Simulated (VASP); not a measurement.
## A VASP 6.6.1 single-point calculation on LaP

INCAR

```
EDIFF = 1E-7
GGA = PE
PREC = Normal
NBANDS = 15
NELM = 120
SIGMA = 0.02
LWAVE = .FALSE.
IBRION = -1
NSW = 0
LCHARG = .FALSE.
IVDW = 12
ISMEAR = -1
ENCUT = 520
LASPH = .TRUE.
ISIF = 2
LREAL = .FALSE.
```

KPOINTS

```
KPOINTS created by Atomic Simulation Environment
0
Gamma
5 5 5
0 0 0
```

POSCAR

```
La P
 1.0000000000000000
     0.0000000000000000    3.2630147997000001    3.2630147997000001
     3.2630147997000001    0.0000000000000000    3.2630147997000001
     3.2630147997000001    3.2630147997000001    0.0000000000000000
 La  P
   1   1
Cartesian
  0.0000000000000000  0.0000000000000000  0.0000000000000000
  1.6315073998499998  1.6315073998499998  1.6315073998499998
```

The recommended PBE PAW datasets give the neutral cell 16 valence electrons.

Command

```
mpirun -np 1 vasp_std
```

OSZICAR

```
N       E                     dE             d eps       ncg     rms          rms(c)
DAV:   1     0.141558048234E+03    0.14156E+03   -0.57183E+03   300   0.127E+03
DAV:   2     0.328926656221E+01   -0.13827E+03   -0.12572E+03   403   0.193E+02
DAV:   3    -0.127606840335E+02   -0.16050E+02   -0.15724E+02   450   0.103E+02
DAV:   4    -0.133813921328E+02   -0.62071E+00   -0.61447E+00   576   0.167E+01
DAV:   5    -0.134157609419E+02   -0.34369E-01   -0.34345E-01   443   0.372E+00    0.483E+00
DAV:   6    -0.125463673455E+02    0.86939E+00   -0.28650E+00   499   0.708E+00    0.326E+00
DAV:   7    -0.124912238149E+02    0.55144E-01   -0.31812E-01   521   0.301E+00    0.169E+00
DAV:   8    -0.125030759695E+02   -0.11852E-01   -0.80156E-02   513   0.270E+00    0.365E-01
DAV:   9    -0.125042339843E+02   -0.11580E-02   -0.12316E-02   585   0.993E-01    0.216E-01
DAV:  10    -0.125049762023E+02   -0.74222E-03   -0.16217E-03   506   0.425E-01    0.868E-02
DAV:  11    -0.125051650337E+02   -0.18883E-03   -0.75365E-04   553   0.240E-01    0.381E-02
DAV:  12    -0.125051851400E+02   -0.20106E-04   -0.19034E-04   564   0.110E-01    0.885E-03
DAV:  13    -0.125051914705E+02   -0.63305E-05   -0.15330E-05   415   0.299E-02    0.417E-03
DAV:  14    -0.125051916093E+02   -0.13886E-06   -0.17077E-06   445   0.678E-03    0.780E-04
DAV:  15    -0.125051917638E+02   -0.15449E-06   -0.49701E-07   492   0.413E-03    0.535E-04
DAV:  16    -0.125051917234E+02    0.40461E-07   -0.68451E-08   269   0.183E-03
   1 F= -.13114190E+02 E0= -.13114190E+02  d E =-.208394E-10
```

From OUTCAR

```
k-points           NKPTS =     10   k-points in BZ     NKDIM =     10   number of bands    NBANDS=     15

   NELECT =      16.0000    total number of electrons

   dimension x,y,z NGX =    28 NGY =   28 NGZ =   28
   dimension x,y,z NGXF=    56 NGYF=   56 NGZF=   56

  energy-cutoff  :      520.00
  volume of cell :       69.48
      direct lattice vectors                 reciprocal lattice vectors
     0.000000000  3.263014800  3.263014800    -0.153232526  0.153232526  0.153232526
     3.263014800  0.000000000  3.263014800     0.153232526 -0.153232526  0.153232526
     3.263014800  3.263014800  0.000000000     0.153232526  0.153232526 -0.153232526

 k-points in reciprocal lattice and weights: KPOINTS created by Atomic Simulation Env
   0.00000000  0.00000000  0.00000000       0.008
   0.20000000  0.00000000  0.00000000       0.064
   0.40000000  0.00000000  0.00000000       0.064
   0.20000000  0.20000000  0.00000000       0.048
   0.40000000  0.20000000  0.00000000       0.192
  -0.40000000  0.20000000  0.00000000       0.192
  -0.20000000  0.20000000  0.00000000       0.096
   0.40000000  0.40000000  0.00000000       0.048
   ...

 E-fermi :   4.4020

 k-point     1 :       0.0000    0.0000    0.0000
  band No.  band energies     occupation
      1     -27.6129      2.00000
      2     -11.2981      2.00000
      3     -11.2981      2.00000
      4     -11.2981      2.00000
      5      -4.3628      2.00000
      6       2.7841      2.00000
      7       2.7841      2.00000
      8       2.7841      2.00000
      9       5.9229      0.00000
     10       7.1049      0.00000
     11       7.1049      0.00000
     12       7.1049      0.00000
     13       7.2156      0.00000
     14       7.2160      0.00000
     15       7.3189      0.00000

 k-point     2 :       0.2000    0.0000    0.0000
  band No.  band energies     occupation
      1     -27.6063      2.00000
      2     -11.4330      2.00000
      3     -11.3135      2.00000
      4     -11.3135      2.00000
      5      -4.1257      2.00000
      6       2.6273      2.00000
      7       2.9484      2.00000
      8       2.9484      2.00000
      9       6.4582      0.00000
     10       6.8222      0.00000
     11       6.8222      0.00000
     12       7.0702      0.00000
     13       7.2346      0.00000
     14       7.2346      0.00000
     15       7.3215      0.00000

 k-point     3 :       0.4000    0.0000    0.0000
  band No.  band energies     occupation
      1     -27.5957      2.00000
      2     -11.6356      2.00000
      3     -11.3381      2.00000
      4     -11.3381      2.00000
      5      -3.7933      2.00000
      6       2.8808      2.00000
      7       3.1706      2.00000
      8       3.1706      2.00000
      9       6.6720      0.00000
     10       6.8662      0.00000
     11       6.8662      0.00000
     12       6.9699      0.00000
     13       7.2493      0.00000
     14       7.2493      0.00000
     15       7.3257      0.00000

 ...

  Total       0.29652     0.29652     0.29652    -0.00000     0.00000     0.00000
  in kB       6.83713     6.83713     6.83713    -0.00000     0.00000     0.00000
  external pressure =        6.84 kB  Pullay stress =        0.00 kB

 POSITION                                       TOTAL-FORCE (eV/Angst)
 -----------------------------------------------------------------------------------
      0.00000      0.00000      0.00000         0.000000     -0.000000      0.000000
      1.63151      1.63151      1.63151        -0.000000      0.000000     -0.000000
 -----------------------------------------------------------------------------------
    total drift:                               -0.000000     -0.000000     -0.000000

  FREE ENERGIE OF THE ION-ELECTRON SYSTEM (eV)
  ---------------------------------------------------
  free  energy   TOTEN  =       -13.1141896126 eV

  energy  without entropy=      -13.1141896126  energy(sigma->0) =      -13.11418961
```

It converged. Results: gap between bands v and c on the k mesh 1.67 eV; least direct gap on the k mesh 1.69 eV; pressure 0.7 GPa. Band v is the last that the valence electrons fill when counted band by band, and c is the next.

On sound settings PBE gives a gap of 1.52 eV on its mesh and a pressure of 2.2 GPa for the intended cell.

The run took about 6.5 s on one core of a shared host (Intel Xeon 6975P-C) and held 0.17 GiB at most.
